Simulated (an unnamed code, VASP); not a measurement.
**AlNi (NiAl strained to the junction's net): VASP beside the unnamed code**

One calculation is typed for both programs; each brings its own data sets. How far apart do they land? The cell is generated by rule, not measured, and may not be a known phase. The structure shown is the end of the unnamed-code relaxation below.

Main program and level: unnamed code; plane waves, with VASP 6.6.1 beside it; PBE.

## (1) The starting structure

The structure is tetragonal, space group P4/mmm (No. 123). The conventional cell has a = 3.019 Å, b = 3.019 Å, c = 2.757 Å, α = 90.00°, β = 90.00°, γ = 90.00°. Nearest to Ni lie 8 Al at 2.54 Å and 2 Ni at 2.76 Å. Al has 8 Ni at 2.54 Å and 2 Al at 2.76 Å nearest. Farther neighbours are not listed.

## (2) the unnamed code: relaxation, PBE

The unnamed code runs on its default PAW (the set named soft_2) files.

This run makes the geometry at which the two programs are then compared.

Contents of input.yaml:

```yaml
crystal:
  lattice:
    - [3.019, 0.0, 0.0]
    - [0.0, 3.019, 0.0]
    - [0.0, 0.0, 2.7997]
  atoms:
    - { symbol: Ni, position: [0.0, 0.0, 0.0] }
    - { symbol: Al, position: [0.5, 0.5, 0.5] }
kpoints:
  mp_grid: { grid: [12, 12, 11] }
scf:
  occupations: { method: fermi_dirac, width: 0.1 }
  max_iter: 150
hamiltonian:
  xc: pbe
relax:
  f_tol: 0.01
  max_steps: 40
  cell: { fix: [a, b, angles] }
```

Started as:

```bash
> dft run input.yaml --threads 4 --pin off --max-ram 10240MiB --backend cpu --events-out ev --progress --plain --runs-dir out
```

Numbers of over 12 decimals in the logs are rounded to 6 here.

Output:

```text
Engine: dft, aarch64-unknown-linux-gnu
Pseudopotentials: kind: paw
Pseudopotential: Ni, paw, valence charge 18, recommended cutoff 420 eV (normal), Ni.paw
Pseudopotential: Al, paw, valence charge 3, recommended cutoff 420 eV (normal), Al.paw
Functional definition: PBE
  parameter kappa = 0.804
  parameter beta = 0.066725
  exchange = pbe_x(kappa = kappa, mu = beta*pi^2/3)
  correlation = pbe_c(beta = beta)
Crystal: 2 atoms, lattice volume = 25.517 Å³
Basis set: ecut = 420 eV, 489 PW (Γ), exchange–correlation on 48×48×40 points (8 copies of the dense FFT grid, shifted against one another)
Bands: 15, of which v1, the nominal top of the filled ones, is band 11 counted from 1 (10 counted from 0)
Symmetry: 16 space group operations
Space group: P4/mmm (ITA 123), of the structure as read, at distance tolerance 2.9e-5 Å
k-points: 168 of 1584
Non-local potential: Ni, projectors of the file, l = 0: 3, l = 1: 2, l = 2: 3, l = 3: 1
Non-local potential: Al, projectors of the file, l = 0: 2, l = 1: 2, l = 2: 1
PAW form: soft (Blöchl's): semilocal exchange-correlation on the pseudo side does not see the compensation charge
PAW one-centre angular grid: Ni, 590 points (default); XC on 64 Gauss nodes
PAW one-centre angular grid: Al, 110 points (default); XC on 64 Gauss nodes
Initial density: superposition of atomic densities (neutral atoms: chi_scale 0, normalization atom), corrected by the library's trained network
Initial wavefunctions: pseudopotential atomic-orbital guess
Functional: x = pbe(κ = 0.804, μ = 0.219515), c = pbe(β = 0.066725)
SCF iter   1: F=—  HF=-6378.492743 eV  |F-HF|=—  |Δ(HF+E_count)|=         —  Δρ=1.69e-3  dr2=1.91e-4  ethr=1.77e-3  ⟨swp⟩=4.5  Hψ=11364  notcnv=0
preconditioner: auto → none  [metal: Δε(μ)=0.094 eV  Ē_g=9.125 eV  σ=0.100 eV  W_gap=0.22  n_scr=6 (ndim 8)  ℏωp=26.5 eV  f_vac=0.000  D(μ)=0.89/eV (n_scr^D=6)  sad-step TF]
SCF iter   2: F=—  HF=-6378.492748 eV  |F-HF|=—  |Δ(HF+E_count)|=   5.02e-6  Δρ=7.33e-4  dr2=5.90e-5  ethr=9.11e-7  ⟨swp⟩=2.0  Hψ=5637  notcnv=0
SCF iter   3: F=—  HF=-6378.492793 eV  |F-HF|=—  |Δ(HF+E_count)|=   4.43e-5  Δρ=1.09e-4  dr2=1.12e-6  ethr=2.81e-7  ⟨swp⟩=1.8  Hψ=3270  notcnv=0
SCF iter   4: F=—  HF=-6378.492794 eV  |F-HF|=—  |Δ(HF+E_count)|=   9.62e-7  Δρ=5.38e-5  dr2=3.96e-7  ethr=5.36e-9  ⟨swp⟩=2.0  Hψ=4246  notcnv=0
iter 5 did not close the SCF: its close was put off for the readings that it lacked (scf_convergence_deferred on its scf_iter line)
SCF iter   5: F=-6378.492794 eV  HF=-6378.492794 eV  |F-HF|=7.88e-10  |Δ(HF+E_count)|=   3.50e-8  Δρ=4.61e-6  dr2=1.60e-9  ethr=1.88e-9  ⟨swp⟩=2.4  Hψ=3353  notcnv=0
SCF iter   6: F=-6378.492794 eV  HF=-6378.492794 eV  |F-HF|=1.27e-10  |Δ(HF+E_count)|=   1.50e-9  Δρ=9.87e-7  dr2=1.18e-10  ethr=7.62e-12  ⟨swp⟩=2.0  Hψ=7632  notcnv=0
SCF 1 converged in 6 iterations: F = -6378.492794 eV  dr2 = 1.18e-10
  greatest PAW one-centre occupation: 1.001 electrons in one spin orbital (limit 2), on the Ni atom at site 0 (counted from 0), in its partial waves of l = 1
relax step   1: F+E_penalty+E_count = -6378.49279365 eV  Δ(F+E_penalty+E_count) = +0.000e0 eV  max|allowed force component| = 2.465e-32 eV/Å  Δτ_max = 0.0000 Å  P = -7.055 GPa  Ω = 25.517 Å³  fix = [a, b, alpha, beta, gamma]  reactions: a -8.824, b -8.824 GPa  (6 SCF iters, dr2 threshold 1.00e-7 eV, accepted)
[...]
relax step   2: F+E_penalty+E_count = -6378.49675188 eV  Δ(F+E_penalty+E_count) = -3.958e-3 eV  max|allowed force component| = 9.861e-32 eV/Å  Δτ_max = 0.0000 Å  P = -5.632 GPa  Ω = 25.259 Å³  energy of the carried Pulay correction = +9.660e-5 eV  fix = [a, b, alpha, beta, gamma]  reactions: a -7.835, b -7.835 GPa  (6 SCF iters, dr2 threshold 2.00e-7 eV, accepted)
[...]
relax step   3: F+E_penalty+E_count = -6378.49729177 eV  Δ(F+E_penalty+E_count) = -5.399e-4 eV  max|allowed force component| = 2.465e-32 eV/Å  Δτ_max = 0.0000 Å  P = -4.828 GPa  Ω = 25.121 Å³  energy of the carried Pulay correction = +1.486e-4 eV  fix = [a, b, alpha, beta, gamma]  reactions: a -7.296, b -7.296 GPa  (6 SCF iters, dr2 threshold 2.00e-7 eV, accepted)
[...]
relax step   4: F+E_penalty+E_count = -6378.49729116 eV  Δ(F+E_penalty+E_count) = +6.030e-7 eV  max|allowed force component| = 2.835e-31 eV/Å  Δτ_max = 0.0000 Å  P = -4.894 GPa  Ω = 25.132 Å³  energy of the carried Pulay correction = +1.444e-4 eV  fix = [a, b, alpha, beta, gamma]  reactions: a -7.339, b -7.339 GPa  (6 SCF iters, dr2 threshold 2.81e-8 eV, accepted)
[...]
relax step   5: F+E_penalty+E_count = -6378.49715566 eV  Δ(F+E_penalty+E_count) = +1.355e-4 eV  max|allowed force component| = 1.726e-31 eV/Å  Δτ_max = 0.0000 Å  P = -4.896 GPa  Ω = 25.132 Å³  fix = [a, b, alpha, beta, gamma]  reactions: a -7.340, b -7.340 GPa  stress off target by 6.56e-3 GPa on what of the cell is left free  SCF on the basis re-selected at this cell (its energy is not comparable with the rows above)  (6 SCF iters)
basis re-selected at this cell: Δ(F+E_penalty+E_count) = +1.355e-4 eV, ΔP = -0.002 GPa vs the last step (what re-selecting the basis moved, of the pressure what is left beyond the Pulay correction that the steps carried, after the strain that the cell walked since its last selection, with what the two solves' SCF thresholds leave and, on support functions, any second-order correction that the steps lacked; it is no m [...]
SCF converged after 6 iterations
Free energy (F): -6378.497156 eV
Harris-Foulkes:  -6378.497156 eV  (|F-HF|=0.00e0)
Internal energy: -6378.468119 eV  (E = F + TS)
E sigma→0 (E₀):  -6378.482638 eV
Entropy (-TS):   -0.029036 eV (-14.518 meV/atom)
Fermi energy:    13.169746 eV
--- Per-component energies (eV) ---
  E_band       = -350.951813
  E_kinetic    = 309.179752
  E_local      = -4524.702105  (includes V_loc(G=0)·N_el)
  E_nonlocal   = 647.871939
  E_hartree    = 1945.787451
  E_xc         = -125.450586
  E_vxc        = -139.530750  (∫ρ·V_xc dr)
  E_paw        = -2100.472039  (= ΣΔE_a)
  E_vpaw       = -535.346063  (= ΣTr[D̂ρ^β])
  E_aug_tail   = 0.000511  (compensation charges beyond the density's cutoff)
  E_ewald      = -2530.683042
  E_smearing   = -0.029036  (= −TS)
  E_closure    = 0.000000  (closes the sum)
  Σ components = -6378.497156   (vs F -6378.497156, Δ=0.00e0)
--- Forces (eV/Å), atoms counted from 1 ---
  atom   1  Ni    -0.00000000     0.00000000     0.00000000
  atom   2  Al     0.00000000     0.00000000     0.00000000
  max |Σ_I F_I| component: 2.47e-31 eV/Å
--- Stress (GPa, compression-positive) ---
       -7.340390       0.000000       0.000000
        0.000000      -7.340390       0.000000
        0.000000       0.000000      -0.006560
  P = ⅓ Tr σ = -4.8958 GPa (-48.958 kbar)
--- Relaxed structure (4 steps of the walk, 4 accepted, 1 SCFs on fresh bases) ---
  F+E_penalty+E_count = -6378.49715566 eV   max|allowed force component| = 1.726e-31 eV/Å   (the final SCF, on the basis selected at the relaxed cell)
  cell:  # Å, volume = 25.1315 Å³
    - [3.019, 0.0, 0.0]
    - [0.0, 3.019, 0.0]
    - [0.0, 0.0, 2.757355]
  atoms:
    - { symbol: Ni, position: [0, 0, 0.0] }
    - { symbol: Al, position: [0.5, 0.5, 0.5] }
```

It took 4.9 s on 4 threads of Arm Neoverse V1, shared host; peak memory 0.37 GiB.

The column dr2 measures how far the density is from self-consistency, as an energy; F and HF (Harris–Foulkes) agree once it is small.

## (3) VASP: single point, PBE

The same cell, functional, mesh and smearing now go to VASP, with its own data sets.

Lines of VASP's logs that name or quote its potential files are left out.

Contents of INCAR:

```
SYSTEM = AlNi
PREC = Accurate
ENCUT = 600
EDIFF = 1E-06
NELM = 120
ISMEAR = -1
SIGMA = 0.1
LREAL = .FALSE.
ALGO = Normal
GGA = PE
NBANDS = 12
LASPH = .TRUE.
LORBIT = 11
LWAVE = .FALSE.
LCHARG = .FALSE.
ISIF = 2
GGA_COMPAT = .FALSE.
```

Contents of POSCAR:

```
AlNi
1.0
    3.0190000000      0.0000000000      0.0000000000
    0.0000000000      3.0190000000      0.0000000000
    0.0000000000      0.0000000000      2.7573548858
Ni Al
1 1
Direct
    0.0000000000      0.0000000000      0.0000000000
    0.5000000000      0.5000000000      0.5000000000
```

Contents of KPOINTS:

```
Automatic mesh
0
Gamma
12 12 11
0 0 0
```

Potentials, in the order of the species: Ni and Al (PBE family, release 64).

Started as:

```bash
> mpirun -np 1 vasp_std
```

Output:

```text
[banner, memory and clock lines left out]
running    1 mpi-ranks, on    1 nodes
 distrk:  each k-point on    1 cores,    1 groups
 distr:  one band on    1 cores,    1 groups

 POSCAR found type information on POSCAR NiAl
 POSCAR found :  2 types and       2 ions
 LDA part: xc-table for (Slater+PW92), standard interpolation
 POSCAR, INCAR and KPOINTS ok, starting setup
 FFT: planning ... GRIDC
 FFT: planning ... GRID_SOFT
 FFT: planning ... GRID
 WAVECAR not read
 entering main loop
       N       E                     dE             d eps       ncg     rms          rms(c)
DAV:   1     0.446791722945E+02    0.44679E+02   -0.60934E+03  4048   0.126E+03
DAV:   2    -0.101265804284E+02   -0.54806E+02   -0.50687E+02  4132   0.205E+02
DAV:   3    -0.118985641566E+02   -0.17720E+01   -0.17489E+01  4976   0.430E+01
DAV:   4    -0.119251187695E+02   -0.26555E-01   -0.26543E-01  4560   0.467E+00
DAV:   5    -0.119259310406E+02   -0.81227E-03   -0.81224E-03  4884   0.900E-01    0.118E+01
DAV:   6    -0.142017158738E+02   -0.22758E+01   -0.52665E+01  4516   0.112E+02    0.168E+01
DAV:   7    -0.105361065874E+02    0.36656E+01   -0.15394E+01  4568   0.673E+01    0.122E+00
DAV:   8    -0.105178619850E+02    0.18245E-01   -0.43146E-01  4940   0.771E+00    0.963E-01
DAV:   9    -0.105049371818E+02    0.12925E-01   -0.49075E-02  4848   0.315E+00    0.196E-01
DAV:  10    -0.105045055758E+02    0.43161E-03   -0.18380E-03  5196   0.611E-01    0.723E-02
DAV:  11    -0.105045038549E+02    0.17209E-05   -0.57606E-05  5048   0.725E-02    0.176E-02
DAV:  12    -0.105045025366E+02    0.13183E-05   -0.24158E-06  3648   0.232E-02    0.675E-03
DAV:  13    -0.105045017766E+02    0.75995E-06   -0.57721E-07  2392   0.877E-03
   1 F= -.10504502E+02 E0= -.10490152E+02  d E =-.286989E-01
```

Parts of OUTCAR (step 3):

```text
ion  position               nearest neighbor table
   1  0.000  0.000  0.000-   2 2.54   2 2.54   2 2.54   2 2.54   2 2.54   2 2.54   2 2.54   2 2.54

  LATTYP: Found a simple tetragonal cell.
 ALAT       =     3.0190000000
 C/A-ratio  =     0.9133338476

 Subroutine GETGRP returns: Found 16 space group operations
 (whereof 16 operations were pure point group operations)

The static configuration has the point symmetry D_4h.

 Found    168 irreducible k-points:

   k-points           NKPTS =    168   k-points in BZ     NKDIM =    168   number of bands    NBANDS=     12

   dimension x,y,z NGX =    24 NGY =   24 NGZ =   24
   dimension x,y,z NGXF=    48 NGYF=   48 NGZF=   48

   ENCUT  =  600.0 eV  44.10 Ry    6.64 a.u.   6.03  6.03  5.51*2*pi/ulx,y,z

   NELECT =      13.0000    total number of electrons

 k-points in reciprocal lattice and weights: Automatic mesh
   0.00000000  0.00000000  0.00000000       0.001
   0.08333333  0.00000000  0.00000000       0.003
   0.16666667  0.00000000  0.00000000       0.003
   0.25000000  0.00000000  0.00000000       0.003
   0.33333333  0.00000000  0.00000000       0.003
   0.41666667  0.00000000  0.00000000       0.003
   0.50000000  0.00000000  0.00000000       0.001
   0.08333333  0.08333333  0.00000000       0.003
   0.16666667  0.08333333  0.00000000       0.005
[...]
0.50000000  0.41666667  0.45454545       0.005
   0.50000000  0.50000000  0.45454545       0.001

 average (electrostatic) potential at core
       1 -82.0476       2 -70.8226

 E-fermi :   9.3988

 k-point     1 :       0.0000    0.0000    0.0000
  band No.  band energies     occupation
    ...
      2       6.3487      2.00000
      3       6.3719      2.00000
      4       7.7854      2.00000
      5       8.0267      2.00000
      6       8.0267      2.00000
      7      13.6641      0.00000
      8      13.6641      0.00000
      9      16.8990      0.00000
     10      16.9675      0.00000
     11      17.2734      0.00000
    ...

 k-point     2 :       0.0833    0.0000    0.0000
  band No.  band energies     occupation
    ...
      2       6.3277      2.00000
      3       6.3905      2.00000
      4       7.7312      2.00000
      5       7.9944      2.00000
      6       8.0307      2.00000
      7      12.6581      0.00000
      8      13.8276      0.00000
      9      17.0389      0.00000
     10      17.1430      0.00000
     11      18.1605      0.00000
    ...

 k-point     3 :       0.1667    0.0000    0.0000
  band No.  band energies     occupation
    ...
      2       6.1997      2.00000
      3       6.4556      2.00000
      4       7.5915      2.00000
      5       7.9081      2.00000
      6       8.0415      2.00000
      7      11.0317      0.00000
      8      14.2958      0.00000
      9      17.1857      0.00000
     10      17.4483      0.00000
     11      19.8007      0.00000
    ...

  Total       -1.1514285     -1.1514285      0.0173505      0.0000000      0.0000000      0.0000000
  in kB      -73.4055086    -73.4055086      1.1061263      0.0000000      0.0000000      0.0000000
  external PRESSURE =     -48.5682970 kB  Pullay stress =       0.0000000 kB

  energy-cutoff  :      600.00
  volume of cell :       25.13
      direct lattice vectors                 reciprocal lattice vectors
     3.019000000  0.000000000  0.000000000     0.331235508  0.000000000  0.000000000
     0.000000000  3.019000000  0.000000000     0.000000000  0.331235508  0.000000000
     0.000000000  0.000000000  2.757354886     0.000000000  0.000000000  0.362666411

 POSITION                                       TOTAL-FORCE (eV/Angst)
 -----------------------------------------------------------------------------------
      0.00000      0.00000      0.00000         0.000000      0.000000      0.000000
      1.50950      1.50950      1.37868         0.000000      0.000000      0.000000
 -----------------------------------------------------------------------------------
    total drift:                                0.000000      0.000000      0.000000

  FREE ENERGIE OF THE ION-ELECTRON SYSTEM (eV)
  ---------------------------------------------------
  free  energy   TOTEN  =       -10.5045017766 eV

  energy  without entropy=      -10.4758028596  energy(sigma->0) =      -10.49015232

 total charge
# of ion       s       p       d       tot
------------------------------------------
    1        0.458   0.476   8.447   9.380
    2        0.382   0.394   0.000   0.776
--------------------------------------------------
tot          0.840   0.870   8.447  10.157

[... 3 further parts left out ...]
```

This run has no spin polarisation, so a moment on Ni, if there is one, isn't seen. Its electron count is odd, so without a moment it is a metal by construction.

## (4) Side by side

Known differences besides the potentials themselves: the data sets hold 21 valence electrons in the unnamed code (on its default PAW (the set named soft_2) files) and 13 in VASP; the cutoff is 420 eV in the unnamed code and 600 eV in VASP; the unnamed code's pressure holds a Pulay correction, VASP's none. Total energies have different zeros and are not compared.

Both answers:

```csv
quantity,unnamed code,VASP,difference
pressure (GPa),-4.90,-4.86,-0.04
```

## (5) What came out

```yaml
difference_in_pressure_single_point_pbe: -0.039 GPa
```

**Reading.** The difference in pressure is -0.039 GPa (single point, PBE), within the 1 GPa picked in this series as the mark of a large difference. The data sets hold unlike numbers of valence electrons (21 in the unnamed code and 13 in VASP), so part of the differences may come from the potentials. How closely two codes agree says nothing of how well the functional describes the real material.

[Lines on the potential files, build, host, timing and source positions are cut from VASP's logs without a mark.]

[Logs are printed without paths, hosts, clocks, repeated set-up lines and the standing remarks that a program may print on its own settings, such as how far it seeks lower states.]

[Hosts, paths, dates, database ids (printed as entryN), source tags and the programs' standing remarks are cut or masked in the printed files.]

[VASP runs that did not converge can be left out without a line of their own.]
